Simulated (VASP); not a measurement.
# Tl4BrCl3 (P1) in VASP: single point with PBEsol

Aim: the single point of Tl4BrCl3 with PBEsol.

Everything below comes from runs of VASP 6.6.1. Logs are shortened: lines on timing, memory, paths and dates and some standing lists are left out, and cuts for length are marked.

## Step 1: The cell of the first run

The typed cell holds 8 atoms: a = 7.830 Å, b = 7.831 Å, c = 7.823 Å, α = 131.69°, β = 131.69°, γ = 70.69°.

## Step 2: Single point, PBEsol

INCAR

```
PREC = Accurate ; ENCUT = 500
EDIFF = 1E-6 ; ISMEAR = -1
SIGMA = 0.05 ; LREAL = False
LASPH = True ; NELM = 120
ALGO = Normal ; ISIF = 2
LWAVE = False ; LCHARG = False
GGA = PS ; NBANDS = 50
GGA_COMPAT = False
```

KPOINTS

```
Automatic mesh
0
Gamma
  4 4 4
```

POSCAR

```
Tl4BrCl3
1.0
   -3.1989138055      3.2073422961      6.3869825536
    3.2078360999     -3.1992128174      6.3875400815
    3.1977685718      3.1979928140     -6.3829981583
Tl Br Cl
4 1 3
Direct
    0.7442345224      0.7449423116      0.0068898334
    0.2565616725      0.2574382539      0.0063410664
    0.0007034476      0.5009592566      0.5071922866
    0.4999175927      0.0013442810      0.5067978422
    0.0002613175      0.0014165823      0.0061128949
    0.5015679997      0.5021026748      0.0081966820
    0.2503426489      0.7501938232      0.5065317861
    0.7491307269      0.2509663122      0.5061033068
```

Potentials or basis: VASP PAW PBE potentials, release 64 (Tl_d, Br, Cl).

Started as:

```
$ cat potpaw_PBE.64/Tl_d/POTCAR potpaw_PBE.64/Br/POTCAR potpaw_PBE.64/Cl/POTCAR > POTCAR
$ mpirun -np 1 vasp_std > vasp.out
```

OUTCAR:

```text
PREC = Accurate
   ENCUT = 500
   EDIFF = 1E-6
   ISMEAR = -1
   LREAL = False
   LASPH = True
   NELM = 120
   ISIF = 2
   GGA = PS

 ion  position               nearest neighbor table
   1  0.744  0.745  0.007-   6 3.11   7 3.20   8 3.20   8 3.20   7 3.21   5 3.28
   2  0.257  0.257  0.006-   6 3.12   8 3.20   7 3.20   7 3.21   8 3.21   5 3.27
   3  0.001  0.501  0.507-   7 3.19   8 3.20   6 3.20   5 3.20   5 3.20   6 3.21
   4  0.500  0.001  0.507-   8 3.19   7 3.20   6 3.20   5 3.20   5 3.20   6 3.20
   5  0.000  0.001  0.006-   4 3.20   3 3.20   3 3.20   4 3.20   2 3.27   1 3.28
   6  0.502  0.502  0.008-   1 3.11   2 3.12   3 3.20   4 3.20   4 3.20   3 3.21
   7  0.250  0.750  0.507-   3 3.19   4 3.20   2 3.20   1 3.20   1 3.21   2 3.21
   8  0.749  0.251  0.506-   4 3.19   3 3.20   2 3.20   1 3.20   1 3.20   2 3.21

  LATTYP: Found a base centered monoclinic cell.
 ALAT       =    38.3916839875
 B/A-ratio  =     0.2359983711
 C/A-ratio  =     0.3907418675
 COS(beta)  =    -0.9949424371

  Lattice vectors:

 A1 = (  -9.6010827761, -16.0074430308,   6.3704874445)
 A2 = ( -16.0078326815,  -9.6008879173,   6.3699299166)
 A3 = (   9.6022280098,   9.6021079207,  -6.3744718398)

Analysis of symmetry for initial positions (statically):
=====================================================================
 Subroutine PRICEL returns:
 Original cell was already a primitive cell.

 Routine SETGRP: Setting up the symmetry group for a
 base centered monoclinic supercell.

 Subroutine GETGRP returns: Found  1 space group operations
 (whereof  1 operations were pure point group operations)
 out of a pool of  4 trial point group operations.

The static configuration has the point symmetry C_1 .

Analysis of symmetry for dynamics (positions and initial velocities):
=====================================================================
 Subroutine PRICEL returns:
 Original cell was already a primitive cell.

 Routine SETGRP: Setting up the symmetry group for a
 base centered monoclinic supercell.

 Subroutine GETGRP returns: Found  1 space group operations
 (whereof  1 operations were pure point group operations)
 out of a pool of  4 trial point group operations.

The dynamic configuration has the point symmetry C_1 .

 Subroutine INISYM returns: Found  1 space group operations
 (whereof  1 operations are pure point group operations),
 and found     1 'primitive' translations

----------------------------------------------------------------------------------------

                                     Primitive cell

  volume of cell :     262.0694

  direct lattice vectors                    reciprocal lattice vectors
    -3.198913806  3.207342296  6.386982554    -0.000025710  0.156071220  0.078181509
     3.207836100 -3.199212817  6.387540082     0.156057855 -0.000020724  0.078171827
     3.197768572  3.197992814 -6.382998158     0.156143174  0.156147904 -0.000208427

  length of vectors
     7.830302694  7.831081878  7.822758297     0.174558227  0.174541941  0.220823238

  position of ions in fractional coordinates (direct lattice)
     0.744234522  0.744942312  0.006889833
     0.256561672  0.257438254  0.006341066
     0.000703448  0.500959257  0.507192287
     0.499917593  0.001344281  0.506797842
     0.000261317  0.001416582  0.006112895
     0.501568000  0.502102675  0.008196682
     0.250342649  0.750193823  0.506531786
     0.749130727  0.250966312  0.506103307

  ion indices of the primitive-cell ions
   primitive index   ion index
                 1           1
                 2           2
                 3           3
                 4           4
                 5           5
                 6           6
                 7           7
                 8           8

----------------------------------------------------------------------------------------

 KPOINTS: Automatic mesh

Automatic generation of k-mesh.
 Grid dimensions read from file:
 generate k-points for:    4    4    4

 Generating k-lattice:

  Cartesian coordinates                     Fractional coordinates (reciprocal lattice)
    -0.000006427  0.039017805  0.019545377     0.250000000 -0.000000000  0.000000000
     0.039014464 -0.000005181  0.019542957     0.000000000  0.250000000 -0.000000000
     0.039035794  0.039036976 -0.000052107    -0.000000000 -0.000000000  0.250000000

  Length of vectors
     0.043639557  0.043635485  0.055205809

  Shift w.r.t. Gamma in fractional coordinates (k-lattice)
     0.000000000  0.000000000  0.000000000

 Subroutine IBZKPT returns following result:
 ===========================================

 Found     36 irreducible k-points:

 Following reciprocal coordinates:
            Coordinates               Weight
  0.000000  0.000000  0.000000      1.000000
  0.250000  0.000000  0.000000      2.000000
  0.500000  0.000000  0.000000      1.000000
  0.000000  0.250000  0.000000      2.000000
  0.250000  0.250000  0.000000      2.000000
  0.500000  0.250000  0.000000      2.000000
[... 16 lines left out ...]
  0.000000 -0.250000  0.250000      2.000000
  0.250000 -0.250000  0.250000      2.000000
 [... further k-points ...]
   k-points           NKPTS =     36   k-points in BZ     NKDIM =     36   number of bands    NBANDS=     50
   number of dos      NEDOS =    301   number of ions     NIONS =      8
   total plane-waves  NPLWV = 216000
   dimension x,y,z NGX =    60 NGY =   60 NGZ =   60
   dimension x,y,z NGXF=   120 NGYF=  120 NGZF=  120
   ions per type =               4   1   3
   NGX,Y,Z   is equivalent  to a cutoff of  12.74, 12.74, 12.75 a.u.
   NGXF,Y,Z  is equivalent  to a cutoff of  25.48, 25.47, 25.50 a.u.
 SYSTEM =  unknown system
   PREC   = accura    normal or accurate (medium, high low for compatibility)
   ISTART =      0    job   : 0-new  1-cont  2-samecut
   ICHARG =      2    charge: 1-file 2-atom 10-const
   ISPIN  =      1    spin polarized calculation?
   LNONCOLLINEAR =      F non collinear calculations
   LSORBIT =      F    spin-orbit coupling
   LASPH  =      T    aspherical Exc in radial PAW
   ENCUT  =  500.0 eV  36.75 Ry    6.06 a.u.  14.28 14.28 14.26*2*pi/ulx,y,z
   NELM   =    120;   NELMIN=  2; NELMDL= -5     # of ELM steps
   EDIFF  = 0.1E-05   stopping-criterion for ELM
   LREAL  =      F    real-space projection
   EDIFFG = 0.1E-04   stopping-criterion for IOM
   NSW    =      0    number of steps for IOM
   IBRION =     -1    ionic relax: 0-MD 1-quasi-New 2-CG
   NFREE  =      0    steps in history (QN), initial steepest desc. (CG)
   ISIF   =      2    stress and relaxation
   ISYM   =      2    0-nonsym 1-usesym 2-fastsym
   POTIM  = 0.5000    time-step for ionic-motion
   TEBEG  =    0.0;   TEEND  =   0.0 temperature during run
   PSTRESS=    0.0 pullay stress
   NELECT =      80.0000    total number of electrons
   NUPDOWN=      -1.0000    fix difference up-down
   EMIN   =  10.00;   EMAX   =-10.00  energy-range for DOS
   EFERMI =   0.00;   METHOD = LEGACY
   ISMEAR =    -1;   SIGMA  =   0.05  broadening in eV -4-tet -1-fermi 0-gaus
   EFERMI_NEDOS =   21; number of points for ismear=-14 and -15
   IALGO  =     38    algorithm
   IMIX   =      4    mixing-type and parameters
     AMIX     =   0.40;   BMIX     =  1.00
     AMIX_MAG =   1.60;   BMIX_MAG =  1.00
  volume/ion in A,a.u.               =      32.76       221.07
  Fermi-wavevector in a.u.,A,eV,Ry     =   1.102299  2.083043 16.531936  1.215063
  Thomas-Fermi vector in A             =   2.238740
   LORBIT       =      0    0 simple, 1 ext, 2 COOP (PROOUT), +10 PAW based schemes
   GGA     = PS    functional components
   LHFCALC =     F    Hartree Fock is set to
   AEXX    =    0.0000 exact exchange contribution
   IVDW    =     0    specifies the selected vdW correction
   LEPSILON=     F    determine dielectric tensor
   LRPA    =     F    only Hartree local field effects (RPA)
 non-spin polarized calculation
  energy-cutoff  :      500.00
  volume of cell :      262.07
 maximum number of plane-waves:      6681
 NGX is ok and might be reduce to    60
   NGX = 29   NGY = 29   NGZ = 29

 number of electron      80.0000002 magnetization

 Free energy of the ion-electron system (eV)
  ---------------------------------------------------
  ext. energy  EPLUGINS =         0.00000000
  ---------------------------------------------------
  free energy    TOTEN  =       -25.40693081 eV

  energy without entropy =      -25.40693081  energy(sigma->0) =      -25.40693081

 E-fermi :   2.9604     XC(G=0):  -8.5790

 val. band max:        1.9908638180   @ k =   0.0000   0.0000   0.5000
 cond. band min:       3.9343000458   @ k =   0.5000   0.5000   0.0000
 fundamental gap:      1.9434362278
 Fermi energy:         2.9603811589

 k-point     1 :       0.0000    0.0000    0.0000
  band No.  band energies     occupation
      1     -12.2056      2.00000
      2     -12.0469      2.00000
      3     -12.0016      2.00000
      4     -11.9546      2.00000
      5      -8.0160      2.00000
      6      -7.9874      2.00000
[... 42 lines left out ...]
     49       8.1316      0.00000
     50       8.1332      0.00000

 k-point     2 :       0.2500    0.0000    0.0000
  band No.  band energies     occupation
      1     -12.1650      2.00000
      2     -12.0480      2.00000
      3     -11.9918      2.00000
      4     -11.9577      2.00000
      5      -8.0034      2.00000
      6      -7.9928      2.00000
[... 42 lines left out ...]
     49       7.2031      0.00000
     50       7.3401      0.00000

 k-point     3 :       0.5000    0.0000    0.0000
  band No.  band energies     occupation
      1     -12.1063      2.00000
      2     -12.0639      2.00000
      3     -11.9764      2.00000
      4     -11.9693      2.00000
      5      -8.0041      2.00000
      6      -7.9948      2.00000
[... 42 lines left out ...]
     49       7.1217      0.00000
     50       7.1896      0.00000

 k-point     4 :       0.0000    0.2500    0.0000
  band No.  band energies     occupation
      1     -12.1650      2.00000
      2     -12.0481      2.00000
      3     -11.9918      2.00000
      4     -11.9577      2.00000
      5      -8.0034      2.00000
      6      -7.9928      2.00000
[... 999 lines left out ...]
 k-point    23 :       0.0000   -0.2500    0.2500
  band No.  band energies     occupation
      1     -12.1649      2.00000
      2     -12.0481      2.00000
      3     -11.9918      2.00000
      4     -11.9578      2.00000
      5      -8.0034      2.00000
      6      -7.9929      2.00000
[... 42 lines left out ...]
     49       7.1984      0.00000
     50       7.3400      0.00000

 k-point    24 :       0.2500   -0.2500    0.2500
  band No.  band energies     occupation
      1     -12.1140      2.00000
      2     -12.0545      2.00000
      3     -11.9763      2.00000
      4     -11.9708      2.00000
      5      -8.0107      2.00000
      6      -8.0068      2.00000
[... 42 lines left out ...]
     49       6.8871      0.00000
     50       7.1821      0.00000

 [... further k-points ...]

------------------------ aborting loop because EDIFF is reached ----------------------------------------

  FORCE on cell =-STRESS in cart. coord.  units (eV):
  Direction    XX          YY          ZZ          XY          YZ          ZX
  --------------------------------------------------------------------------------------
  -------------------------------------------------------------------------------------
  Total       -0.0922968     -0.0891529     -0.1011934      0.0019281     -0.0056846     -0.0066988
  in kB       -0.5642620     -0.5450419     -0.6186521      0.0117876     -0.0347533     -0.0409533
  external PRESSURE =      -0.5759854 kB  Pullay stress =       0.0000000 kB

 VOLUME and BASIS-vectors are now :
 -----------------------------------------------------------------------------
  energy-cutoff  :      500.00
  volume of cell :      262.07
      direct lattice vectors                 reciprocal lattice vectors
    -3.198913806  3.207342296  6.386982554    -0.000025710  0.156071220  0.078181509
     3.207836100 -3.199212817  6.387540082     0.156057855 -0.000020724  0.078171827
     3.197768572  3.197992814 -6.382998158     0.156143174  0.156147904 -0.000208427

 POSITION                                       TOTAL-FORCE (eV/Angst)
 -----------------------------------------------------------------------------------
      0.03094      0.02582      9.46778        -0.000036     -0.000339     -0.000663
      0.02538      0.01956      3.24258         0.000011      0.000138      0.000837
      3.22663      0.02158     -0.03302         0.000207     -0.000669      0.000415
      0.02574      3.21984     -0.03334        -0.000353      0.000528      0.000501
      0.02326      0.01586     -0.02830         0.000172      0.000458     -0.000727
      0.03240      0.02858      6.35839        -0.000422     -0.000648     -0.001279
      3.22545      0.02279      3.15764         0.000651     -0.000478      0.000386
      0.02706      3.21834      3.15729        -0.000231      0.001010      0.000531
 -----------------------------------------------------------------------------------
    total drift:                                0.000083      0.000255     -0.000286

  FREE ENERGIE OF THE ION-ELECTRON SYSTEM (eV)
  ---------------------------------------------------
  free  energy   TOTEN  =       -25.4069308083 eV

  energy  without entropy=      -25.4069308078  energy(sigma->0) =      -25.40693081
```

It took 20 min on 1 thread of Intel Xeon 8259CL, shared host; peak memory 0.69 GiB.

What came out:

| Item | Value |
| --- | --- |
| Free energy | -25.4069 eV |
| Pressure | -0.1 GPa |
| Band gap on the k mesh | 1.94 eV |

Caveat: the PAW data sets were made with another functional, which shifts forces and pressure a little; spin-orbit coupling is left out, which moves the levels of the heavy elements. A k mesh can miss the band edges.
